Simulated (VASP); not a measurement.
Here is the system:

```xyz
2
Lattice="2.6650 0.0000 0.0000 0.0000 2.6650 0.0000 0.0000 0.0000 2.6650" Properties=species:S:1:pos:R:3 pbc="T T T"
Sn     0.0000     0.0000     0.0000
O      1.3325     1.3325     1.3325
```

Computed with PBE GGA, VASP's PBE PAW potentials (set 64) (plane waves; VASP). Numerical set-up: 520 eV cut-off, 9×9×9 Γ-centred mesh, Gaussian smearing of 0.050 eV, potentials Sn_d O.

Energy and stress use the plane-wave basis of the starting cell.

### Question
The ions, cell shape and volume are relaxed. Which structure does the run end with?

### Answer

```xyz
2
Lattice="3.0853 0.0000 0.0000 0.0000 3.0853 0.0000 0.0000 0.0000 3.0853" Properties=species:S:1:pos:R:3 pbc="T T T"
Sn     0.0000     0.0000     0.0000
O      1.5427     1.5427     1.5427
```
Space group Pm-3m (221), at a tolerance of 0.03 Å.

### Question
How do energy and volume change from the first to the last step?

### Answer
The energy (σ→0) changes by -1647.3 meV/atom and the volume by +55.2 %, in 5 ionic steps.

```csv
step,E(σ→0) (eV),max force (eV/Å),pressure (GPa),volume (Å³)
1,-6.4038,0.000,146.65,18.93
2,-5.3187,0.000,-42.29,53.95
3,-9.6466,0.000,-8.43,31.28
4,-9.6917,0.000,-3.20,30.04
5,-9.6983,0.000,0.06,29.37
```

The structure was generated: SnO was put into the CsCl type type (Pm-3m), which need not be its known phase. This run relaxes it. With the starting cell's plane waves kept, the effective cut-off falls as the cell grows: the high energy and strong tension at step 2 come partly from this and partly from a trial step that stretched the cell far past its equilibrium volume. The final cell should be relaxed again with a fresh basis. Symmetry was kept, so distortions that lower it aren't found.
